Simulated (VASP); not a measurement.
VASP ran on this input.

File KPOINTS:
```
Automatic mesh
0
Gamma
2 2 2
0 0 0
```

File POSCAR:
```
Sb
1
    3.9573420000    -2.1550000000     0.0000000000
    3.9573420000     2.1550000000     0.0000000000
    2.7838200000     0.0000000000     3.5432930000
Sb
2
Direct
  0.2335000000   0.2335000000   0.2335000000
  0.7665000000   0.7665000000   0.7665000000
```

INCAR:
```
SYSTEM = Sb
PREC = Accurate
ENCUT = 400
EDIFF = 1E-6
NELM = 25
ALGO = VeryFast
LREAL = .FALSE.
LASPH = .TRUE.
ISMEAR = 1
SIGMA = 0.1
GGA = PE
LMAXMIX = 4
LWAVE = .FALSE.
LCHARG = .FALSE.
ISIF = 2
HFSCREEN = 0.2
AEXX = 0.25
LHFCALC = .TRUE.
PRECFOCK = Fast
ISYM = 3
```

POTCAR, in this order: Sb (PBE.64 set). Program: vasp_std.

Output

**standard output**
```
 POSCAR found type information on POSCAR Sb
 POSCAR found :  1 types and       2 ions
 Reading from existing POTCAR
 Reading from existing POTCAR
 LDA part: xc-table for (Slater+PW92), standard interpolation
 POSCAR, INCAR and KPOINTS ok, starting setup
 WAVECAR not read
 entering main loop
       N       E                     dE             d eps       ncg     rms          rms(c)
RMM:   1    -0.217311204351E+04   -0.21731E+04   -0.19336E+03    36   0.567E+02
RMM:   2    -0.221279802673E+04   -0.39686E+02   -0.38014E+02    36   0.121E+02
RMM:   3    -0.222207252577E+04   -0.92745E+01   -0.10957E+02    36   0.482E+01
RMM:   4    -0.222251255150E+04   -0.44003E+00   -0.13725E+01    36   0.241E+01
RMM:   5    -0.222279715010E+04   -0.28460E+00   -0.42231E+00    36   0.116E+01
RMM:   6    -0.222299343654E+04   -0.19629E+00   -0.13984E+00    36   0.708E+00
RMM:   7    -0.222302899260E+04   -0.35556E-01   -0.50324E-01    36   0.407E+00
RMM:   8    -0.222302906568E+04   -0.73077E-04   -0.27975E-01    36   0.280E+00
RMM:   9    -0.222301039817E+04    0.18668E-01   -0.13361E-01   100   0.222E+00
RMM:  10    -0.222299304333E+04    0.17355E-01   -0.93798E-02    98   0.173E+00
RMM:  11    -0.222299381341E+04   -0.77008E-03   -0.81606E-02    99   0.157E+00
RMM:  12    -0.222299479153E+04   -0.97811E-03   -0.87319E-02   103   0.150E+00    0.120E+01
RMM:  13     0.166788963003E+02    0.22397E+04   -0.11434E+01   144   0.202E+01    0.198E+01
RMM:  14     0.163447972244E+02   -0.33410E+00   -0.24125E-01   109   0.327E+00    0.134E+01
RMM:  15     0.163541874914E+02    0.93903E-02   -0.10645E-01   105   0.169E+00    0.835E+00
RMM:  16     0.163809816944E+02    0.26794E-01   -0.10867E-01   108   0.140E+00    0.501E+00
RMM:  17     0.163803626776E+02   -0.61902E-03   -0.97088E-02   109   0.130E+00    0.299E+00
RMM:  18     0.163885020181E+02    0.81393E-02   -0.10022E-01   110   0.127E+00    0.175E+00
RMM:  19     0.163882236445E+02   -0.27837E-03   -0.96881E-02   110   0.125E+00    0.102E+00
RMM:  20     0.163903063970E+02    0.20828E-02   -0.99662E-02   111   0.124E+00    0.592E-01
RMM:  21     0.163901405320E+02   -0.16587E-03   -0.97879E-02   112   0.124E+00    0.344E-01
RMM:  22     0.163910637183E+02    0.92319E-03   -0.98610E-02   112   0.124E+00    0.198E-01
RMM:  23     0.163902845217E+02   -0.77920E-03   -0.98365E-02   117   0.124E+00    0.116E-01
RMM:  24     0.163908680028E+02    0.58348E-03   -0.98025E-02   117   0.123E+00    0.643E-02
RMM:  25     0.163906065877E+02   -0.26142E-03   -0.97394E-02   117   0.123E+00

 -----------------------------------------------------------------------------
|                                                                             |
|           W    W    AA    RRRRR   N    N  II  N    N   GGGG   !!!           |
|           W    W   A  A   R    R  NN   N  II  NN   N  G    G  !!!           |
|           W    W  A    A  R    R  N N  N  II  N N  N  G       !!!           |
|           W WW W  AAAAAA  RRRRR   N  N N  II  N  N N  G  GGG   !            |
|           WW  WW  A    A  R   R   N   NN  II  N   NN  G    G                |
|           W    W  A    A  R    R  N    N  II  N    N   GGGG   !!!           |
|                                                                             |
|     The electronic self-consistency was not achieved in the given           |
|     number of steps (NELM). The forces and other quantities evaluated       |
|     might not be reliable so examine the results carefully. If you find     |
|     spurious results, we suggest increasing NELM, if you were close to      |
|     convergence or switching to a different ALGO or adjusting the           |
|     density mixing parameters otherwise.                                    |
|                                                                             |
 -----------------------------------------------------------------------------

   1 F= 0.16390607E+02 E0= 0.16395007E+02  d E =-.132013E-01
```

### OUTCAR
```
------------------------ aborting loop EDIFF was not reached (unconverged)  ----------------------------
  FORCE on cell =-STRESS in cart. coord.  units (eV):
  Direction    XX          YY          ZZ          XY          YZ          ZX
  --------------------------------------------------------------------------------------
  Total        3.4164760      4.0375518      3.9694267      0.0000000      0.0000000     -0.2056982
  in kB       90.5734767    107.0386870    105.2326349      0.0000000      0.0000000     -5.4532205
  external PRESSURE =     100.9482662 kB  Pullay stress =       0.0000000 kB
  volume of cell :       60.43
      direct lattice vectors                 reciprocal lattice vectors
     3.957342000 -2.155000000  0.000000000     0.126347432 -0.232018561 -0.099265996
     3.957342000  2.155000000  0.000000000     0.126347432  0.232018561 -0.099265996
     2.783820000  0.000000000  3.543293000     0.000000000  0.000000000  0.282223344
 POSITION                                       TOTAL-FORCE (eV/Angst)
 -----------------------------------------------------------------------------------
      2.49810      0.00000      0.82736        -1.679172      0.000000     -0.556134
      8.20040      0.00000      2.71593         1.679172      0.000000      0.556134
 -----------------------------------------------------------------------------------
    total drift:                                0.002243      0.000974      0.001952
  FREE ENERGIE OF THE ION-ELECTRON SYSTEM (eV)
  ---------------------------------------------------
  free  energy   TOTEN  =        16.3906065877 eV

  energy  without entropy=       16.4038078421  energy(sigma->0) =       16.39500701

  exchange ACFDT corr.  =        -0.08405031  see jH, gK, PRB 81, 115126
```
(Selected blocks of OUTCAR.)

Problem. From input and log, find the fault in this run and mend it.

Solution. The cause: a hybrid functional was run with ALGO = VeryFast. Convergence was not reached. Against the sound run, the energy per atom (σ→0) goes up by 12.404 eV/atom; the pressure increases by 4.45 GPa; the largest force falls by 0.500 eV/Å. To mend it, set ALGO = Normal.

The mended run (HSE06 screened hybrid, plane waves, VASP's PBE PAW potentials (set 64)) converges, and its OSZICAR ends with
```
   1 F= -.84118326E+01 E0= -.84120742E+01  d E =0.724819E-03
```

The compound is Sb in the a7 structure. The cell was not relaxed at this level.
